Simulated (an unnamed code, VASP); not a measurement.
# Na2MgSi3O8 (glassy Na2MgSi3O8): VASP beside the unnamed code, part 2 of 2

Wanted: the spread between two codes on one cell, functional and k mesh. Of the first pair: The structure shown is the start of the unnamed-code relaxation below; VASP solves that cell, so the two are compared at the walk's first step.

VASP 6.6.1 and the unnamed code.

So far. Step 3 (VASP: single point, PBE, start cell, pair 1): The run ends at a pressure of 5.79 GPa, with forces up to 8.9 eV/Å.

## 6. VASP: single point, PBE, relaxed cell, pair 2

Level of this step: PBE; plane waves and PAW (Mg, Na_pv, O, Si) (VASP).

The same cell, functional and mesh now go to VASP, with its own data sets.

INCAR

```
SYSTEM = Na2MgSi3O8
PREC = Accurate
ENCUT = 600
EDIFF = 1E-06
NELM = 120
ISMEAR = 0
SIGMA = 0.01
LREAL = Auto
ALGO = Normal
GGA = PE
NBANDS = 432
LORBIT = 11
LWAVE = .FALSE.
LCHARG = .FALSE.
ISIF = 2
LASPH = .TRUE.
GGA_COMPAT = .FALSE.
EFERMI = MIDGAP
NCORE = 4
```

POSCAR

```
Na2MgSi3O8
1.0
   11.6515990000      0.1760090000      0.1295760000
    0.1760090000     11.9119510000      0.1062160000
    0.1295760000      0.1062160000     12.0059450000
Mg Na O Si
9 18 72 27
Direct
    0.9253600000      0.1934800000      0.2141200000
    0.0949400000      0.3247200000      0.9164900000
    0.8610400000      0.1055600000      0.0205000000
    0.0471200000      0.4427300000      0.4390800000
    0.7483100000      0.5758000000      0.9273200000
    0.1344100000      0.0048600000      0.0845200000
    0.4706500000      0.0549500000      0.1260500000
    0.6261000000      0.6858000000      0.6250800000
    0.9894800000      0.9254300000      0.5957000000
    0.8174100000      0.5746500000      0.5041200000
    0.9378900000      0.9423800000      0.2645000000
    0.8659200000      0.4878400000      0.2740400000
    0.9530200000      0.8634900000      0.8995900000
    0.2071800000      0.5639300000      0.9296600000
    0.6334800000      0.1092800000      0.4440300000
    0.9518300000      0.5030400000      0.6950100000
    0.7692600000      0.8719100000      0.4421200000
    0.0304800000      0.1170000000      0.7801800000
    0.3315800000      0.1323100000      0.9150400000
    0.5852200000      0.3820100000      0.6512400000
    0.1009400000      0.1693500000      0.4551000000
    0.3631500000      0.4156800000      0.5141200000
    0.2434400000      0.5647600000      0.3400500000
    0.4150800000      0.1990400000      0.3731700000
    0.2568700000      0.9545100000      0.3137100000
    0.9732200000      0.5810400000      0.9434600000
    0.7306300000      0.3522000000      0.1207900000
    0.3170200000      0.3705100000      0.6972500000
    0.0832000000      0.4464200000      0.0306500000
    0.4255300000      0.9070800000      0.1810100000
[... 90 atom lines left out ...]
    0.6628800000      0.6653200000      0.3462000000
    0.6075000000      0.3962900000      0.3611700000
    0.4007300000      0.6332700000      0.5894500000
    0.7024000000      0.9067400000      0.0249300000
    0.6850100000      0.0738500000      0.2201900000
    0.0577900000      0.3912200000      0.1559600000
```

KPOINTS

```
Automatic mesh
0
Gamma
1 1 1
0 0 0
```

The projector-augmented-wave data sets are Mg, Na_pv, O and Si (PBE family, release 64).

On the command line:

```sh
$ mpirun -np 16 vasp_gam
```

Output:

```text
[... set-up lines as in an earlier step ...]
 entering main loop
       N       E                     dE             d eps       ncg     rms          rms(c)
DAV:   1     0.992663552249E+04    0.99266E+04   -0.39109E+05   864   0.195E+03
DAV:   2     0.659880276066E+03   -0.92668E+04   -0.87448E+04   960   0.512E+02
DAV:   3    -0.876271260444E+03   -0.15362E+04   -0.14930E+04   936   0.220E+02
DAV:   4    -0.983516346754E+03   -0.10725E+03   -0.10581E+03  1072   0.625E+01
[...]
DAV:  18    -0.858304058646E+03    0.36199E-05   -0.29485E-05  1000   0.123E-02    0.132E-02
DAV:  19    -0.858304056363E+03    0.22835E-05   -0.11662E-05   936   0.950E-03    0.436E-03
DAV:  20    -0.858304056375E+03   -0.12406E-07   -0.51126E-06   952   0.625E-03
   1 F= -.85830406E+03 E0= -.85830406E+03  d E =0.000000E+00
```

OUTCAR, selected parts (step 6):

```text
  Total       -1.3197630     -1.1112033     -1.2161039     -0.1101192     -0.2157475      0.0857300
[...]
6.30761      4.19960      5.60660        -0.039216     -0.033792      0.053403
      2.50501      9.74081      9.43611        -0.008382     -0.025463     -0.019286
      4.26547      6.02834      2.04363         0.004235      0.001357     -0.003897
      9.36507      8.17515      3.53692        -0.005155     -0.000540     -0.007967
      1.68031      8.98955      7.02588        -0.000583     -0.004565      0.007883
      8.04476      1.01859      8.26252         0.004835     -0.000372      0.002477
     11.48067      8.84113      2.16494        -0.001181     -0.003353      0.017490
      4.25350      3.46824      2.51239        -0.039972     -0.016434     -0.003345
     11.40698     10.16222      5.70259        -0.025956      0.058550      0.012432
      8.98006      2.73082      6.52686         0.011506      0.019999     -0.015887
      8.38179     10.10792      8.54530         0.024948     -0.063179      0.002409
      1.72871     10.49198      2.38445         0.020632      0.092633     -0.040234
      5.83813      8.79803     10.09323        -0.008556     -0.015061     -0.005439
      9.55354     11.85408     11.62477         0.057770      0.066279     -0.024918
[...]
-----------------------------------------------------------------------------------
    total drift:                                0.020528     -0.001913      0.013211

  FREE ENERGIE OF THE ION-ELECTRON SYSTEM (eV)
  ---------------------------------------------------
  free  energy   TOTEN  =      -858.3040563753 eV

  energy  without entropy=     -858.3040563753  energy(sigma->0) =     -858.30405638

[... 2 further parts left out ...]
[key lines of the parts left out:]
E-fermi :   3.4654
```

The run ends at a pressure of -0.12 GPa, with forces up to 0.13 eV/Å.

## 7. Differences

What differs besides the data sets and the points named for the pairs above, as far as they apply: the data sets hold 792 valence electrons in the unnamed code (on its default PAW (the set named soft_2) files) and 684 in VASP; the cutoff is 420 eV in the unnamed code and 600 eV in VASP (PREC = Accurate, projectors in real space). Total energies have different zeros and are not compared.

Compared:

```
              quantity  unnamed  VASP  difference
        pressure (GPa)    0.01  -0.12       +0.13
gap on the k mesh (eV)   3.307  3.300      +0.007
```

Forces on 7 of the 126 atoms, those with the largest forces and the largest differences (eV/Å; atoms numbered as in POSCAR):

```csv
atom,"unnamed code x, y, z","VASP x, y, z"
O30,"0.005, 0.013, -0.007","-0.003, 0.108, -0.073"
O57,"0.002, -0.001, 0.001","0.076, -0.077, -0.017"
O58,"0.003, 0.001, -0.010","0.059, 0.057, -0.050"
O72,"0.000, 0.000, -0.006","-0.090, -0.045, -0.026"
O89,"0.000, 0.004, -0.011","0.021, 0.093, -0.040"
O97,"0.004, 0.002, 0.002","-0.024, -0.089, 0.054"
O98,"-0.004, -0.001, 0.004","0.098, -0.025, 0.025"
```

The forces differ by 31 meV/Å r.m.s., where the r.m.s. force is 0.008 eV/Å in the unnamed code and 0.032 eV/Å in VASP: the atoms lie near their places of rest in the unnamed code, so a percentage would say little (all taken over all components). A gap on the mesh is an upper bound, since the band edges may lie between its points.

## 8. Summary of results

- r.m.s. force difference (single point, PBE, start cell, pair 1): 2.4 % of the r.m.s. force
- r.m.s. force difference (single point, PBE, relaxed cell, pair 2): 31 meV/Å

What this shows: The r.m.s. force difference is 31 meV/Å (single point, PBE, relaxed cell, pair 2), beyond the 12 meV/Å picked in this series as the mark of a large difference. The data sets hold unlike numbers of valence electrons (792 in the unnamed code and 684 in VASP), so part of the differences may come from the potentials. What causes the difference of the single point, PBE, relaxed cell, pair 2 pair stays open here. How closely two codes agree says nothing of how well the functional describes the real material.

[Lines on the potential files, build, host, timing and source positions are cut from VASP's logs without a mark.]

[Logs are printed without paths, hosts, clocks, repeated set-up lines and the standing remarks that a program may print on its own settings, such as how far it seeks lower states.]

[Hosts, paths, dates, database ids (printed as entryN), source tags and the programs' standing remarks are cut or masked in the printed files.]

[VASP runs that did not converge can be left out without a line of their own.]
